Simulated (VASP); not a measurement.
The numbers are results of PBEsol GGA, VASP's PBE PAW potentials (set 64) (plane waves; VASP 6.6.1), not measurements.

The input files of a VASP run:

File POSCAR:
```
SnSe
1
    0.0000000000     2.8997872610     2.8997872610
    2.8997872610     0.0000000000     2.8997872610
    2.8997872610     2.8997872610     0.0000000000
Sn Se
1 1
Direct
  0.0000000000   0.0000000000   0.0000000000
  0.5000000000   0.5000000000   0.5000000000
```

**KPOINTS**
```
Automatic mesh
0
Gamma
8 8 8
0 0 0
```

**INCAR**
```
! general
SYSTEM  = SnSe
PREC    = Accurate
ENCUT   = 500
LREAL   = .FALSE.   ! projection in real space or not
LASPH   = .TRUE.

! electronic loop
EDIFF   = 1E-6
NELM    = 100   ! most electronic steps
ALGO    = Normal
LMAXMIX = 4   ! l cut-off of mixed one-centre charges

! smearing
ISMEAR  = 0   ! Gaussian
SIGMA   = 0.05   ! width (eV)

! functional
GGA     = PS   ! PBEsol

! ions
IBRION  = 2   ! conjugate gradients
NSW     = 40   ! most ionic steps
ISIF    = 3
EDIFFG  = -0.02   ! ionic stop
PSTRESS = 100   ! kbar

! output
LWAVE   = .FALSE.
LCHARG  = .FALSE.
```

POTCAR, in this order: Sn_d Se (PBE.64 set). Program: vasp_std.

The run wrote:

### OSZICAR
```
       N       E                     dE             d eps       ncg     rms          rms(c)
DAV:   1     0.133828667739E+03    0.13383E+03   -0.98451E+03   812   0.178E+03
DAV:   2     0.303400656587E+01   -0.13079E+03   -0.12778E+03   848   0.400E+02
DAV:   3    -0.878299959741E+01   -0.11817E+02   -0.11670E+02  1094   0.104E+02
DAV:   4    -0.904649413716E+01   -0.26349E+00   -0.26343E+00   866   0.178E+01
DAV:   5    -0.905489354321E+01   -0.83994E-02   -0.83993E-02  1196   0.307E+00    0.374E+00
DAV:   6    -0.893546343684E+01    0.11943E+00   -0.27595E-01  1162   0.447E+00    0.232E+00
DAV:   7    -0.892970494861E+01    0.57585E-02   -0.60475E-02   948   0.157E+00    0.910E-01
DAV:   8    -0.892937067988E+01    0.33427E-03   -0.57922E-03   950   0.834E-01    0.796E-02
DAV:   9    -0.892933642030E+01    0.34260E-04   -0.63925E-04  1122   0.277E-01    0.478E-02
DAV:  10    -0.892934294969E+01   -0.65294E-05   -0.53227E-05   884   0.540E-02    0.118E-02
DAV:  11    -0.892934380160E+01   -0.85191E-06   -0.10634E-05  1044   0.344E-02    0.325E-03
DAV:  12    -0.892934377512E+01    0.26481E-07   -0.56928E-07   502   0.987E-03
   1 F= -.58855318E+01 E0= -.58855318E+01  d E =-.588553E+01
       N       E                     dE             d eps       ncg     rms          rms(c)
DAV:   1    -0.108260620413E+02   -0.18967E+01   -0.44031E+01  1022   0.103E+02    0.881E+00
DAV:   2    -0.899547248074E+01    0.18306E+01   -0.34965E+00   992   0.403E+01    0.354E+00
DAV:   3    -0.861980225058E+01    0.37567E+00   -0.11216E+00  1016   0.190E+01    0.701E-01
DAV:   4    -0.860915662025E+01    0.10646E-01   -0.43444E-02   832   0.221E+00    0.344E-01
DAV:   5    -0.860502003987E+01    0.41366E-02   -0.45203E-03  1158   0.631E-01    0.744E-02
DAV:   6    -0.860492416020E+01    0.95880E-04   -0.18582E-04   962   0.145E-01    0.336E-02
DAV:   7    -0.860491408776E+01    0.10072E-04   -0.26823E-05   998   0.747E-02    0.513E-03
DAV:   8    -0.860491086925E+01    0.32185E-05   -0.31943E-06   748   0.209E-02    0.186E-03
DAV:   9    -0.860491055054E+01    0.31870E-06   -0.51077E-07   430   0.671E-03
   2 F= -.58861985E+01 E0= -.58861985E+01  d E =-.666698E-03
       N       E                     dE             d eps       ncg     rms          rms(c)
DAV:   1    -0.931476030922E+01   -0.70985E+00   -0.12115E+01  1022   0.671E+01    0.406E+00
DAV:   2    -0.890842412572E+01    0.40634E+00   -0.69328E-01   992   0.153E+01    0.175E+00
DAV:   3    -0.880862621953E+01    0.99798E-01   -0.33530E-01  1020   0.974E+00    0.263E-01
DAV:   4    -0.880584114863E+01    0.27851E-02   -0.13319E-02   872   0.147E+00    0.107E-01
DAV:   5    -0.880506215091E+01    0.77900E-03   -0.82995E-04  1206   0.326E-01    0.437E-02
DAV:   6    -0.880504856564E+01    0.13585E-04   -0.48260E-05   992   0.112E-01    0.166E-02
DAV:   7    -0.880503777988E+01    0.10786E-04   -0.66899E-06  1100   0.368E-02    0.203E-03
DAV:   8    -0.880503792536E+01   -0.14548E-06   -0.73755E-07   406   0.109E-02
   3 F= -.59304240E+01 E0= -.59304240E+01  d E =-.448922E-01
```

### OUTCAR
```
------------------------ aborting loop because EDIFF is reached ----------------------------------------
  FORCE on cell =-STRESS in cart. coord.  units (eV):
  Direction    XX          YY          ZZ          XY          YZ          ZX
  --------------------------------------------------------------------------------------
  Total        2.8629567      2.8629567      2.8629567      0.0000000      0.0000000     -0.0000000
  in kB       99.5944754     99.5944754     99.5944754      0.0000000      0.0000000     -0.0000000
  external PRESSURE =      -0.4055246 kB  Pullay stress =     100.0000000 kB
  volume of cell :       46.06
      direct lattice vectors                 reciprocal lattice vectors
     0.000000000  2.845029050  2.845029050    -0.175745130  0.175745130  0.175745130
     2.845029050  0.000000000  2.845029050     0.175745130 -0.175745130  0.175745130
     2.845029050  2.845029050 -0.000000000     0.175745130  0.175745130 -0.175745130
 POSITION                                       TOTAL-FORCE (eV/Angst)
 -----------------------------------------------------------------------------------
      0.00000      0.00000     -0.00000        -0.000000      0.000000     -0.000000
      2.84503      2.84503      2.84503         0.000000     -0.000000      0.000000
 -----------------------------------------------------------------------------------
    total drift:                               -0.000000      0.000000      0.000000
  FREE ENERGIE OF THE ION-ELECTRON SYSTEM (eV)
  ---------------------------------------------------
  free  energy   TOTEN  =        -8.8050379254 eV

  energy  without entropy=       -8.8050379254  energy(sigma->0) =       -8.80503793
  enthalpy is  TOTEN    =        -5.9304239752 eV   P V=        2.8746139502

 reached required accuracy - stopping structural energy minimisation
```
(Selected blocks of OUTCAR.)

File CONTCAR:
```
SnSe
   1.00000000000000
     0.0000000000000000    2.8450290496310533    2.8450290496310533
     2.8450290496310533    0.0000000000000000    2.8450290496310533
     2.8450290496310533    2.8450290496310533   -0.0000000000000000
  Sn              Se
     1     1
Direct
     0.0000000000000000    0.0000000000000000    0.0000000000000000
     0.5000000000000000    0.5000000000000000    0.5000000000000000
```

### OUTCAR
```
 val. band max:        7.6451782348   @ k =  -0.2500   0.1250   0.0000

 cond. band min:       8.2327053978   @ k =  -0.3750   0.1250   0.0000


 Fermi energy:         7.8707899571

 k-point     1 :       0.0000    0.0000    0.0000
  band No.  band energies     occupation
      1     -14.0497      2.00000
      2     -14.0497      2.00000
      3     -14.0409      2.00000
      4     -14.0409      2.00000
      5     -14.0409      2.00000
      6      -7.6882      2.00000
      7       2.9993      2.00000
      8       4.7803      2.00000
      9       4.7803      2.00000
     10       4.7803      2.00000
     11      12.4108      0.00000
     12      12.4108      0.00000
     13      12.4108      0.00000
     14      13.0603      0.00000

 k-point     2 :       0.1250    0.0000    0.0000
  band No.  band energies     occupation
      1     -14.0517      2.00000
      2     -14.0517      2.00000
      3     -14.0404      2.00000
      4     -14.0377      2.00000
      5     -14.0377      2.00000
      6      -7.5401      2.00000
      7       1.9045      2.00000
      8       4.8023      2.00000
      9       4.8023      2.00000
     10       5.6780      2.00000
     11      11.2414      0.00000
     12      11.3877      0.00000
     13      11.3877      0.00000
     14      13.1681      0.00000

 k-point     3 :       0.2500    0.0000    0.0000
  band No.  band energies     occupation
      1     -14.0580      2.00000
      2     -14.0580      2.00000
      3     -14.0392      2.00000
      4     -14.0287      2.00000
      5     -14.0287      2.00000
      6      -7.1305      2.00000
      7       0.2924      2.00000
      8       4.8809      2.00000
      9       4.8809      2.00000
     10       6.6669      2.00000
     11       9.9167      0.00000
     12       9.9690      0.00000
     13       9.9690      0.00000
     14      13.5121      0.00000

 k-point     4 :       0.3750    0.0000    0.0000
  band No.  band energies     occupation
...
```

Energy and stress use the plane-wave basis of the starting cell. The band edges are the extremes on the 8×8×8 mesh only: between its points the gap can be much smaller or close. Unless said otherwise, spin-orbit coupling is left out, though it shifts the bands of the heavy elements here.

The structure was generated: SnSe was put into the rock salt type (Fm-3m), which need not be its known phase. This run relaxes it under an external pressure of 10 GPa. Symmetry was kept, so distortions that lower it aren't found.
